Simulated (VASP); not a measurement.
These are PBE GGA, VASP's PBE PAW potentials (set 64) (plane waves; VASP) values and carry that method's errors.

VASP ran on this input.

KPOINTS:
```
Regular mesh
0
Gamma
  6 6 1
```

File POSCAR:
```
Ru16O
1.0
  5.4320204539   0.0000000000   0.0000000000
  2.7160102269   4.7042680191   0.0000000000
  0.0000000000   0.0000000000  20.4066461649
Ru O
16 1
direct
  0.8338193121   0.3323603758   0.3462182164
  0.3333330000   0.3333330000   0.3474390636
  0.8338193121   0.8338193121   0.3462182164
  0.3323603758   0.8338193121   0.3462182164
  0.0000000000   0.0000000000   0.4478065400
  0.5008895244   0.9982209512   0.4480585062
  0.9982209512   0.5008895244   0.4480585062
  0.5008895244   0.5008895244   0.4480585062
  0.8364047804   0.3271894391   0.5529663757
  0.3333330000   0.3333330000   0.5519232560
  0.8364047804   0.8364047804   0.5529663757
  0.3271894391   0.8364047804   0.5529663757
  0.0000000000   0.0000000000   0.6638843951
  0.5014228237   0.9971543526   0.6531784409
  0.9971543526   0.5014228237   0.6531784409
  0.5014228237   0.5014228237   0.6531784409
  0.0000000000   0.0000000000   0.7487011275
```

INCAR:
```
SYSTEM = Ru16O
PREC = Normal
ENCUT = 400
EDIFF = 1E-6
NELM = 100
ALGO = Normal
LREAL = .FALSE.
LASPH = .TRUE.
ISMEAR = 1
SIGMA = 0.1
GGA = PE
LMAXMIX = 4
LWAVE = .FALSE.
LCHARG = .FALSE.
NELMIN = 4
LDIPOL = .TRUE.
IDIPOL = 3
DIPOL = 0.5 0.5 0.5
LVHAR = .TRUE.
LORBIT = 11
```

POTCAR, in this order: Ru O (PBE.64 set). Program: vasp_std. Read from the step before: WAVECAR.

Q: What will the output report for the number of irreducible k-points (NKPTS), largest plane-wave count, number of space-group operations, FFT grid (NGX, NGY, NGZ)?

A: 
```
Quantity                                       Result
--------------------------------------  -------------
number of irreducible k-points (NKPTS)              7
largest plane-wave count                         9525
number of space-group operations                    6
FFT grid (NGX, NGY, NGZ)                28 × 28 × 100
```

The cell is a thin slab with vacuum, built from Ru (hcp): (001) face, O adsorbed.
